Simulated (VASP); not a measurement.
All values below come from LDA (Ceperley-Alder, Perdew-Zunger), VASP's LDA PAW potentials (set 64) (plane waves; VASP 6.6.1).

Input for VASP

**INCAR**
```
SYSTEM  =  Al2Cu
PREC  =  Accurate; ENCUT  =  400; LREAL  =  .FALSE.
LASPH  =  .TRUE.
EDIFF  =  1E-7; NELM  =  100; ALGO  =  Normal
LMAXMIX  =  4
ISMEAR  =  1; SIGMA  =  0.1
IBRION  =  6; NSW  =  1; ISIF  =  2
POTIM  =  0.015; NFREE  =  2
LWAVE  =  .FALSE.; LCHARG  =  .FALSE.
LPHON_DISPERSION  =  .TRUE.
```

POSCAR:
```
Al2Cu
1
  8.0754773316   0.0000000000   0.0000000000
  0.0000000000   8.0754773316   0.0000000000
  0.0000000000   0.0000000000   8.4981900498
Al Cu
24 12
Direct
  0.2500000000   0.0000000000   0.1666666667
  0.2500000000   0.0000000000   0.5000000000
  0.2500000000   0.0000000000   0.8333333333
  0.2500000000   0.5000000000   0.1666666667
  0.2500000000   0.5000000000   0.5000000000
  0.2500000000   0.5000000000   0.8333333333
  0.7500000000   0.0000000000   0.1666666667
  0.7500000000   0.0000000000   0.5000000000
  0.7500000000   0.0000000000   0.8333333333
  0.7500000000   0.5000000000   0.1666666667
  0.7500000000   0.5000000000   0.5000000000
  0.7500000000   0.5000000000   0.8333333333
  0.0000000000   0.2500000000   0.1666666667
  0.0000000000   0.2500000000   0.5000000000
  0.0000000000   0.2500000000   0.8333333333
  0.0000000000   0.7500000000   0.1666666667
  0.0000000000   0.7500000000   0.5000000000
  0.0000000000   0.7500000000   0.8333333333
  0.5000000000   0.2500000000   0.1666666667
  0.5000000000   0.2500000000   0.5000000000
  0.5000000000   0.2500000000   0.8333333333
  0.5000000000   0.7500000000   0.1666666667
  0.5000000000   0.7500000000   0.5000000000
  0.5000000000   0.7500000000   0.8333333333
  0.0000000000   0.0000000000   0.0000000000
  0.0000000000   0.0000000000   0.3333333333
  0.0000000000   0.0000000000   0.6666666667
  0.0000000000   0.5000000000   0.0000000000
  0.0000000000   0.5000000000   0.3333333333
  0.0000000000   0.5000000000   0.6666666667
  0.5000000000   0.0000000000   0.0000000000
  0.5000000000   0.0000000000   0.3333333333
  0.5000000000   0.0000000000   0.6666666667
  0.5000000000   0.5000000000   0.0000000000
  0.5000000000   0.5000000000   0.3333333333
  0.5000000000   0.5000000000   0.6666666667
```

**KPOINTS**
```
Automatic mesh
0
Gamma
3 3 3
0 0 0
```

**QPOINTS**
```
k-points along high-symmetry lines
8
Line-mode
Cartesian
  0.000000   0.000000   0.000000 ! GAMMA
  0.000000   0.123832   0.000000 ! X

  0.000000   0.123832   0.000000 ! X
  0.123832   0.123832   0.000000 ! M

  0.123832   0.123832   0.000000 ! M
  0.000000   0.000000   0.000000 ! GAMMA

  0.000000   0.000000   0.000000 ! GAMMA
  0.000000   0.000000   0.176508 ! Z

  0.000000   0.000000   0.176508 ! Z
  0.000000   0.123832   0.176508 ! R

  0.000000   0.123832   0.176508 ! R
  0.123832   0.123832   0.176508 ! A

  0.123832   0.123832   0.176508 ! A
  0.000000   0.000000   0.176508 ! Z

  0.000000   0.123832   0.000000 ! X
  0.000000   0.123832   0.176508 ! R

  0.123832   0.123832   0.000000 ! M
  0.123832   0.123832   0.176508 ! A
```

POTCAR, in this order: Al Cu (LDA.64 set). Program: vasp_std.

Output of the run:

**OSZICAR**
```
...
DAV:   5    -0.158861656352E+03    0.82093E-05   -0.23530E-05  3088   0.917E-02    0.374E-03
DAV:   6    -0.158861653721E+03    0.26308E-05   -0.13300E-05  2968   0.254E-02    0.237E-03
DAV:   7    -0.158861653189E+03    0.53143E-06   -0.33535E-06  2568   0.260E-02    0.143E-03
DAV:   8    -0.158861652984E+03    0.20504E-06   -0.12329E-06  2432   0.136E-02    0.825E-04
DAV:   9    -0.158861652746E+03    0.23799E-06   -0.37802E-07  1930   0.109E-02    0.425E-04
DAV:  10    -0.158861652681E+03    0.64865E-07   -0.53415E-07  2000   0.524E-03
   4 F= -.15886165E+03 E0= -.15885987E+03  d E =-.535301E-02
       N       E                     dE             d eps       ncg     rms          rms(c)
DAV:   1    -0.158861564836E+03    0.87910E-04   -0.79257E-02  1952   0.638E-01    0.738E-02
DAV:   2    -0.158861688437E+03   -0.12360E-03   -0.37376E-03  2928   0.270E-01    0.366E-02
DAV:   3    -0.158861652503E+03    0.35934E-04   -0.21846E-04  2656   0.469E-02    0.217E-02
DAV:   4    -0.158861652852E+03   -0.34877E-06   -0.30329E-05  2888   0.663E-02    0.960E-03
DAV:   5    -0.158861652531E+03    0.32090E-06   -0.77808E-06  2592   0.733E-02    0.492E-03
DAV:   6    -0.158861652584E+03   -0.53420E-07   -0.18312E-06  2960   0.277E-02    0.161E-03
DAV:   7    -0.158861652583E+03    0.10841E-08   -0.37436E-07  1680   0.645E-03
   5 F= -.15886165E+03 E0= -.15885987E+03  d E =-.535308E-02
       N       E                     dE             d eps       ncg     rms          rms(c)
DAV:   1    -0.158861002573E+03    0.65001E-03   -0.46566E-02  2128   0.609E-01    0.531E-02
DAV:   2    -0.158861188464E+03   -0.18589E-03   -0.27396E-03  2992   0.272E-01    0.321E-02
DAV:   3    -0.158861162246E+03    0.26217E-04   -0.21942E-04  2584   0.339E-01    0.290E-02
DAV:   4    -0.158861142045E+03    0.20202E-04   -0.64986E-05  3024   0.162E-01    0.131E-02
DAV:   5    -0.158861131739E+03    0.10306E-04   -0.28737E-05  2992   0.455E-02    0.625E-03
DAV:   6    -0.158861127669E+03    0.40701E-05   -0.10609E-05  2800   0.651E-02    0.283E-03
DAV:   7    -0.158861126536E+03    0.11334E-05   -0.34020E-06  3144   0.236E-02    0.219E-03
DAV:   8    -0.158861125927E+03    0.60829E-06   -0.11499E-06  2624   0.192E-02    0.734E-04
DAV:   9    -0.158861125550E+03    0.37753E-06   -0.72599E-07  2288   0.377E-03    0.429E-04
DAV:  10    -0.158861125365E+03    0.18465E-06   -0.23192E-07  1656   0.438E-03    0.426E-04
DAV:  11    -0.158861125303E+03    0.61740E-07   -0.15307E-07  1228   0.410E-03
   6 F= -.15886113E+03 E0= -.15885934E+03  d E =-.536207E-02
       N       E                     dE             d eps       ncg     rms          rms(c)
DAV:   1    -0.158860840807E+03    0.28456E-03   -0.88781E-02  2216   0.931E-01    0.880E-02
DAV:   2    -0.158861196377E+03   -0.35557E-03   -0.59518E-03  2912   0.403E-01    0.507E-02
DAV:   3    -0.158861150625E+03    0.45752E-04   -0.55916E-04  2632   0.544E-01    0.480E-02
DAV:   4    -0.158861124808E+03    0.25818E-04   -0.17672E-04  2904   0.289E-01    0.210E-02
DAV:   5    -0.158861125683E+03   -0.87531E-06   -0.42174E-05  2976   0.514E-02    0.999E-03
DAV:   6    -0.158861125055E+03    0.62773E-06   -0.12371E-05  2424   0.860E-02    0.422E-03
DAV:   7    -0.158861125109E+03   -0.53747E-07   -0.28534E-06  3000   0.299E-02    0.278E-03
DAV:   8    -0.158861125019E+03    0.89985E-07   -0.12968E-06  2118   0.267E-02    0.778E-04
DAV:   9    -0.158861125026E+03   -0.69813E-08   -0.20581E-07  1172   0.576E-03
   7 F= -.15886113E+03 E0= -.15885934E+03  d E =-.536207E-02
       N       E                     dE             d eps       ncg     rms          rms(c)
DAV:   1    -0.158859965822E+03    0.11592E-02   -0.13038E+00  1970   0.319E+00    0.120E-01
DAV:   2    -0.158861460332E+03   -0.14945E-02   -0.18643E-02  3048   0.124E+00    0.144E-01
DAV:   3    -0.158861212797E+03    0.24753E-03   -0.12248E-03  2272   0.750E-01    0.836E-02
DAV:   4    -0.158861082284E+03    0.13051E-03   -0.70887E-04  3032   0.210E-01    0.427E-02
DAV:   5    -0.158861050836E+03    0.31448E-04   -0.23013E-04  3040   0.208E-01    0.216E-02
DAV:   6    -0.158861043911E+03    0.69256E-05   -0.59608E-05  2368   0.176E-01    0.626E-03
DAV:   7    -0.158861043986E+03   -0.75059E-07   -0.14070E-05  3080   0.529E-02    0.455E-03
DAV:   8    -0.158861043712E+03    0.27411E-06   -0.32484E-06  2520   0.387E-02    0.276E-03
DAV:   9    -0.158861043534E+03    0.17772E-06   -0.13101E-06  2696   0.147E-02    0.124E-03
DAV:  10    -0.158861043500E+03    0.33593E-07   -0.25041E-07  1364   0.938E-03
   8 F= -.15886104E+03 E0= -.15885926E+03  d E =-.535192E-02
       N       E                     dE             d eps       ncg     rms          rms(c)
DAV:   1    -0.158856469322E+03    0.45742E-02   -0.46077E+00  1974   0.607E+00    0.239E-01
DAV:   2    -0.158862657674E+03   -0.61884E-02   -0.76513E-02  3048   0.233E+00    0.277E-01
DAV:   3    -0.158861630723E+03    0.10270E-02   -0.39631E-03  2288   0.145E+00    0.161E-01
DAV:   4    -0.158861160464E+03    0.47026E-03   -0.22339E-03  3024   0.370E-01    0.749E-02
DAV:   5    -0.158861068288E+03    0.92176E-04   -0.74667E-04  3024   0.314E-01    0.389E-02
DAV:   6    -0.158861042849E+03    0.25438E-04   -0.15743E-04  2494   0.268E-01    0.116E-02
DAV:   7    -0.158861044712E+03   -0.18625E-05   -0.47692E-05  3022   0.997E-02    0.977E-03
DAV:   8    -0.158861044213E+03    0.49868E-06   -0.96716E-06  2480   0.607E-02    0.740E-03
DAV:   9    -0.158861043453E+03    0.76043E-06   -0.77220E-06  2868   0.476E-02    0.207E-03
DAV:  10    -0.158861043487E+03   -0.34335E-07   -0.12044E-06  2686   0.135E-02    0.169E-03
DAV:  11    -0.158861043440E+03    0.47625E-07   -0.46432E-07  1686   0.107E-02
   9 F= -.15886104E+03 E0= -.15885926E+03  d E =-.535164E-02
       N       E                     dE             d eps       ncg     rms          rms(c)
DAV:   1    -0.158858934361E+03    0.21091E-02   -0.25884E+00  1484   0.454E+00    0.175E-01
DAV:   2    -0.158861892730E+03   -0.29584E-02   -0.36292E-02  2304   0.169E+00    0.190E-01
DAV:   3    -0.158861412711E+03    0.48002E-03   -0.24419E-03  1696   0.110E+00    0.101E-01
DAV:   4    -0.158861213497E+03    0.19921E-03   -0.15647E-03  2280   0.352E-01    0.640E-02
DAV:   5    -0.158861147448E+03    0.66049E-04   -0.38310E-04  2262   0.230E-01    0.329E-02
DAV:   6    -0.158861128455E+03    0.18993E-04   -0.84200E-05  1926   0.231E-01    0.102E-02
DAV:   7    -0.158861129305E+03   -0.85005E-06   -0.31916E-05  2280   0.555E-02    0.559E-03
DAV:   8    -0.158861128804E+03    0.50078E-06   -0.39700E-06  1928   0.365E-02    0.445E-03
DAV:   9    -0.158861128194E+03    0.61065E-06   -0.28430E-06  2272   0.221E-02    0.143E-03
DAV:  10    -0.158861128104E+03    0.89352E-07   -0.39955E-07  1204   0.104E-02
  10 F= -.15886113E+03 E0= -.15885934E+03  d E =-.535695E-02
       N       E                     dE             d eps       ncg     rms          rms(c)
DAV:   1    -0.158855234102E+03    0.58941E-02   -0.51864E+00  1498   0.646E+00    0.233E-01
DAV:   2    -0.158862811074E+03   -0.75770E-02   -0.88514E-02  2294   0.245E+00    0.285E-01
DAV:   3    -0.158861818178E+03    0.99290E-03   -0.40766E-03  1686   0.140E+00    0.173E-01
DAV:   4    -0.158861293847E+03    0.52433E-03   -0.18383E-03  2264   0.307E-01    0.836E-02
DAV:   5    -0.158861157908E+03    0.13594E-03   -0.80750E-04  2270   0.313E-01    0.415E-02
DAV:   6    -0.158861129931E+03    0.27977E-04   -0.19855E-04  1942   0.263E-01    0.135E-02
DAV:   7    -0.158861130265E+03   -0.33439E-06   -0.45518E-05  2216   0.105E-01    0.116E-02
DAV:   8    -0.158861129011E+03    0.12538E-05   -0.84663E-06  2152   0.578E-02    0.826E-03
DAV:   9    -0.158861128020E+03    0.99133E-06   -0.10490E-05  2216   0.587E-02    0.246E-03
DAV:  10    -0.158861128002E+03    0.18055E-07   -0.17457E-06  2150   0.171E-02    0.123E-03
DAV:  11    -0.158861127983E+03    0.18787E-07   -0.27909E-07  1024   0.973E-03
  11 F= -.15886113E+03 E0= -.15885934E+03  d E =-.535679E-02
```

### OUTCAR
```
------------------------ aborting loop because EDIFF is reached ----------------------------------------
  FORCE on cell =-STRESS in cart. coord.  units (eV):
  Direction    XX          YY          ZZ          XY          YZ          ZX
  --------------------------------------------------------------------------------------
  Total        0.7869572      0.7869572     -1.1579600      0.0000000      0.0000000      0.0000000
  in kB        2.2750915      2.2750915     -3.3476595      0.0000000      0.0000000      0.0000000
  external PRESSURE =       0.4008412 kB  Pullay stress =       0.0000000 kB
  volume of cell :      554.20
      direct lattice vectors                 reciprocal lattice vectors
     8.075477332  0.000000000  0.000000000     0.123831689  0.000000000  0.000000000
     0.000000000  8.075477332  0.000000000     0.000000000  0.123831689  0.000000000
     0.000000000  0.000000000  8.498190050     0.000000000  0.000000000  0.117672115
 POSITION                                       TOTAL-FORCE (eV/Angst)
 -----------------------------------------------------------------------------------
      2.01887      0.00000      1.41637        -0.024417     -0.000000     -0.011505
      2.01887      0.00000      4.24910         0.000054     -0.000000      0.000936
      2.01887      0.00000      7.08183         0.025168     -0.000000     -0.011797
      2.01887      4.03774      1.41637        -0.000328     -0.000000     -0.000272
      2.01887      4.03774      4.24910        -0.000023     -0.000000     -0.000447
      2.01887      4.03774      7.08183         0.000316     -0.000000     -0.000295
      6.05661      0.00000      1.41637         0.024417     -0.000000     -0.011505
      6.05661      0.00000      4.24910        -0.000054     -0.000000      0.000936
      6.05661      0.00000      7.08183        -0.025168     -0.000000     -0.011797
      6.05661      4.03774      1.41637         0.000328     -0.000000     -0.000272
      6.05661      4.03774      4.24910         0.000023     -0.000000     -0.000447
      6.05661      4.03774      7.08183        -0.000316     -0.000000     -0.000295
      0.00000      2.01887      1.41637         0.000000     -0.024417     -0.011505
      0.00000      2.01887      4.24910         0.000000      0.000054      0.000936
      0.00000      2.01887      7.08183         0.000000      0.025168     -0.011797
      0.00000      6.05661      1.41637         0.000000      0.024417     -0.011505
      0.00000      6.05661      4.24910         0.000000     -0.000054      0.000936
      0.00000      6.05661      7.08183         0.000000     -0.025168     -0.011797
      4.03774      2.01887      1.41637         0.000000     -0.000328     -0.000272
      4.03774      2.01887      4.24910         0.000000     -0.000023     -0.000447
      4.03774      2.01887      7.08183         0.000000      0.000316     -0.000295
      4.03774      6.05661      1.41637         0.000000      0.000328     -0.000272
      4.03774      6.05661      4.24910         0.000000      0.000023     -0.000447
      4.03774      6.05661      7.08183         0.000000     -0.000316     -0.000295
      0.00000      0.00000     -0.01500         0.000000     -0.000000      0.096519
      0.00000      0.00000      2.83273         0.000000     -0.000000     -0.005163
      0.00000      0.00000      5.66546         0.000000     -0.000000     -0.005983
      0.00000      4.03774      0.00000         0.000000     -0.000000      0.001442
      0.00000      4.03774      2.83273         0.000000     -0.000000      0.002505
      0.00000      4.03774      5.66546         0.000000     -0.000000      0.002322
      4.03774      0.00000      0.00000         0.000000     -0.000000      0.001442
      4.03774      0.00000      2.83273         0.000000     -0.000000      0.002505
      4.03774      0.00000      5.66546         0.000000     -0.000000      0.002322
      4.03774      4.03774      0.00000         0.000000     -0.000000     -0.000663
      4.03774      4.03774      2.83273         0.000000     -0.000000     -0.001763
      4.03774      4.03774      5.66546         0.000000     -0.000000     -0.001966
 -----------------------------------------------------------------------------------
    total drift:                               -0.000035     -0.000000     -0.000968
  FREE ENERGIE OF THE ION-ELECTRON SYSTEM (eV)
  ---------------------------------------------------
  free  energy   TOTEN  =      -158.8611279832 eV

  energy  without entropy=     -158.8557711933  energy(sigma->0) =     -158.85934239
```
(Selected blocks of OUTCAR.)

The cell is a 2×2×3 supercell of a hypothetical P4/mmm structure, not of the θ phase (I4/mcm) in which Al2Cu is known. It is dynamically unstable at this level: the run finds imaginary modes, down to about 90i cm^-1. The OUTCAR forces belong to the last displaced geometry, with one Cu atom moved by 0.015 Å along z.
